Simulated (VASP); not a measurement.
Level of theory: PBEsol GGA, VASP's PBE PAW potentials (set 64) (plane waves; VASP).

The input files of a VASP run:

File POSCAR:
```
InSb
1
    0.0000000000     3.1606301551     3.1606301551
    3.1606301551     0.0000000000     3.1606301551
    3.1606301551     3.1606301551     0.0000000000
In Sb
1 1
Direct
  0.0000000000   0.0000000000   0.0000000000
  0.2500000000   0.2500000000   0.2500000000
```

**KPOINTS**
```
K-points
0
Gamma
  7 7 7
```

**INCAR**
```
SYSTEM = InSb
PREC = Accurate
ENCUT = 500
EDIFF = 1E-6
NELM = 100
ALGO = Normal
LREAL = .FALSE.
LASPH = .TRUE.
ISMEAR = 0
SIGMA = 0.05
GGA = PS
LMAXMIX = 4
LWAVE = .FALSE.
LCHARG = .FALSE.
IBRION = 2
ISIF = 3
NSW = 40
EDIFFG = -0.02
PSTRESS = 50
```

POTCAR, in this order: In_d Sb (PBE.64 set). Program: vasp_std.

The run wrote:

**OSZICAR**
```
       N       E                     dE             d eps       ncg     rms          rms(c)
DAV:   1     0.111215159322E+03    0.11122E+03   -0.79708E+03   520   0.137E+03
DAV:   2    -0.412053686332E+00   -0.11163E+03   -0.10868E+03   535   0.309E+02
DAV:   3    -0.757035670957E+01   -0.71583E+01   -0.70508E+01   700   0.849E+01
DAV:   4    -0.776081604036E+01   -0.19046E+00   -0.19041E+00   627   0.161E+01
DAV:   5    -0.776828274013E+01   -0.74667E-02   -0.74665E-02   758   0.263E+00    0.461E+00
DAV:   6    -0.763114866392E+01    0.13713E+00   -0.21642E-01   708   0.923E+00    0.262E+00
DAV:   7    -0.760175534732E+01    0.29393E-01   -0.92685E-02   708   0.381E+00    0.685E-01
DAV:   8    -0.760083272774E+01    0.92262E-03   -0.93161E-03   716   0.141E+00    0.341E-01
DAV:   9    -0.760117960050E+01   -0.34687E-03   -0.79953E-04   580   0.293E-01    0.757E-02
DAV:  10    -0.760118691037E+01   -0.73099E-05   -0.37068E-05   693   0.500E-02    0.419E-02
DAV:  11    -0.760120619747E+01   -0.19287E-04   -0.30477E-05   565   0.520E-02    0.218E-02
DAV:  12    -0.760120674011E+01   -0.54264E-06   -0.81721E-07   415   0.833E-03
   1 F= -.56305524E+01 E0= -.56305440E+01  d E =-.563055E+01
```

OUTCAR:
```
------------------------ aborting loop because EDIFF is reached ----------------------------------------
  FORCE on cell =-STRESS in cart. coord.  units (eV):
  Direction    XX          YY          ZZ          XY          YZ          ZX
  --------------------------------------------------------------------------------------
  Total        1.9464099      1.9464099      1.9464099     -0.0000000      0.0000000      0.0000000
  in kB       49.3848643     49.3848643     49.3848643     -0.0000000      0.0000000      0.0000000
  external PRESSURE =      -0.6151357 kB  Pullay stress =      50.0000000 kB
  volume of cell :       63.15
      direct lattice vectors                 reciprocal lattice vectors
     0.000000000  3.160630155  3.160630155    -0.158196301  0.158196301  0.158196301
     3.160630155  0.000000000  3.160630155     0.158196301 -0.158196301  0.158196301
     3.160630155  3.160630155  0.000000000     0.158196301  0.158196301 -0.158196301
  FREE ENERGIE OF THE ION-ELECTRON SYSTEM (eV)
  ---------------------------------------------------
  free  energy   TOTEN  =        -7.6012067401 eV

  energy  without entropy=       -7.6011899835  energy(sigma->0) =       -7.60119836
  enthalpy is  TOTEN    =        -5.6305523934 eV   P V=        1.9706543467

 reached required accuracy - stopping structural energy minimisation
```
(Selected blocks of OUTCAR.)

The compound is InSb in the zinc blende structure. It was relaxed first under an external pressure of 5 GPa.
